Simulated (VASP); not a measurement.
These are PBEsol GGA, VASP's PBE PAW potentials (set 64) (plane waves; VASP) values and carry that method's errors.

VASP ran on this input.

**POSCAR**
```
PdI2
1
    7.0428510000     0.0000000000     0.0000000000
    0.0000000000     8.0333760000     0.0000000000
    0.0000000000     0.0000000000     3.9073600000
Pd I
2 4
Direct
  0.0019410000   0.0035250000   0.0172310000
  0.5077690000   0.4999080000   0.5020220000
  0.2984740000   0.3581150000  -0.0120190000
  0.6943190000   0.6333550000  -0.0067080000
  0.8024940000   0.1393030000   0.5058750000
  0.1950030000   0.8657940000   0.4935990000
```

INCAR:
```
# general
SYSTEM =PdI2
PREC   =Accurate
ENCUT  =300   # plane-wave cut-off (eV)
LREAL  =.False.   # projection in real space or not
LASPH  =.True.   # aspherical one-centre terms

# electronic loop
EDIFF  =1E-6
NELM   =100   # most electronic steps
ALGO   =Normal
LMAXMIX=4   # l cut-off of mixed one-centre charges

# smearing
ISMEAR =0   # Gaussian
SIGMA  =0.01

# functional
GGA    =PS

# ions
ISIF   =2   # forces and stress, cell fixed

# output
LWAVE  =.False.
LCHARG =.False.
```

**KPOINTS**
```
Automatic mesh
0
Gamma
2 2 3
0 0 0
```

POTCAR, in this order: Pd I (PBE.64 set). Program: vasp_std.

Output

**OSZICAR**
```
       N       E                     dE             d eps       ncg     rms          rms(c)
DAV:   1     0.233552972075E+03    0.23355E+03   -0.14259E+04   448   0.908E+02
DAV:   2    -0.547002352938E+01   -0.23902E+03   -0.23237E+03   596   0.207E+02
DAV:   3    -0.201935004945E+02   -0.14723E+02   -0.14461E+02   500   0.566E+01
DAV:   4    -0.206191476633E+02   -0.42565E+00   -0.42474E+00   576   0.105E+01
DAV:   5    -0.206267563075E+02   -0.76086E-02   -0.76078E-02   508   0.142E+00    0.121E+01
DAV:   6    -0.202603763272E+02    0.36638E+00   -0.10843E+00   496   0.103E+01    0.707E+00
DAV:   7    -0.201651259310E+02    0.95250E-01   -0.53256E-01   468   0.840E+00    0.306E+00
DAV:   8    -0.201286281966E+02    0.36498E-01   -0.13008E-01   496   0.311E+00    0.638E-01
DAV:   9    -0.201279072946E+02    0.72090E-03   -0.14361E-02   500   0.893E-01    0.457E-01
DAV:  10    -0.201279830856E+02   -0.75791E-04   -0.27911E-03   484   0.367E-01    0.117E-01
DAV:  11    -0.201278999564E+02    0.83129E-04   -0.68859E-04   492   0.312E-01    0.599E-02
DAV:  12    -0.201278957813E+02    0.41751E-05   -0.17169E-04   492   0.143E-01    0.548E-02
DAV:  13    -0.201278974988E+02   -0.17175E-05   -0.19511E-05   496   0.386E-02    0.413E-02
DAV:  14    -0.201278969086E+02    0.59018E-06   -0.10033E-05   488   0.229E-02    0.118E-02
DAV:  15    -0.201278973498E+02   -0.44113E-06   -0.19600E-06   292   0.116E-02
   1 F= -.20127897E+02 E0= -.20127897E+02  d E =-.121831E-31
```

File OUTCAR:
```
------------------------ aborting loop because EDIFF is reached ----------------------------------------
  FORCE on cell =-STRESS in cart. coord.  units (eV):
  Direction    XX          YY          ZZ          XY          YZ          ZX
  --------------------------------------------------------------------------------------
  Total       -2.4016476     -1.9132343     -3.7952912     -0.1663333     -0.3398108      0.3925101
  in kB      -17.4056337    -13.8659210    -27.5058875     -1.2054790     -2.4627352      2.8446668
  external PRESSURE =     -19.5924807 kB  Pullay stress =       0.0000000 kB
  volume of cell :      221.07
      direct lattice vectors                 reciprocal lattice vectors
     7.042851000  0.000000000  0.000000000     0.141987953  0.000000000  0.000000000
     0.000000000  8.033376000  0.000000000     0.000000000  0.124480667  0.000000000
     0.000000000  0.000000000  3.907360000     0.000000000  0.000000000  0.255927276
 POSITION                                       TOTAL-FORCE (eV/Angst)
 -----------------------------------------------------------------------------------
      0.01367      0.02832      0.06733        -0.161989      0.119672     -0.773143
      3.57614      4.01595      1.96158        -0.704764     -0.509176     -0.451819
      2.10211      2.87687      3.86040         0.624544      0.388883      0.230710
      4.88999      5.08798      3.88115         0.075096      0.104200      0.232791
      5.65185      1.11907      1.97664         0.289759     -0.145839      0.218594
      1.37338      6.95525      1.92867        -0.122646      0.042260      0.542867
 -----------------------------------------------------------------------------------
    total drift:                                0.000028     -0.000681     -0.000895
  FREE ENERGIE OF THE ION-ELECTRON SYSTEM (eV)
  ---------------------------------------------------
  free  energy   TOTEN  =       -20.1278973498 eV

  energy  without entropy=      -20.1278973498  energy(sigma->0) =      -20.12789735
```
(Selected blocks of OUTCAR.)

At this cut-off the stress carries a Pulay error, which pulls relaxed volumes low.

The structure comes from a computed database's PdI2 entry (Pnnm); how it stands against other phases isn't given here. The cell was not relaxed at this level, atoms are displaced from their ideal sites. The k-mesh is coarse (spacing up to 0.54 per Å, 2π included), so the numbers may not be converged in it.
